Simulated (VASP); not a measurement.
Given:

```
EuO
1.0
    0.00000     2.46769     2.46769
    2.46769     0.00000     2.46769
    2.46769     2.46769     0.00000
Eu O
1 1
Direct
  0.00000   0.00000   0.00000
  0.50000   0.50000   0.50000
```

Calculation: r2SCAN meta-GGA, VASP's PBE PAW potentials (set 64) (plane waves; VASP). Run with 600 eV cut-off, 8×8×8 Γ-centred mesh, Gaussian smearing of 0.050 eV, potentials Eu_2 O.

The 4f electrons are frozen in the core of the lanthanide potential, so 4f levels, which can set the real gap, and their magnetism are missing.

Task: What does the run give for the energy per atom (σ→0), band gap (on the k-mesh) with the smallest direct gap where there is one?

Result: 
- band gap (on the k-mesh) = 3.14 eV
- smallest direct gap (on the k-mesh) = 3.14 eV
- energy per atom (σ→0) = -20.116 eV/atom

The compound is EuO in the rock salt structure. It was relaxed first, which changed the volume by -11 %.
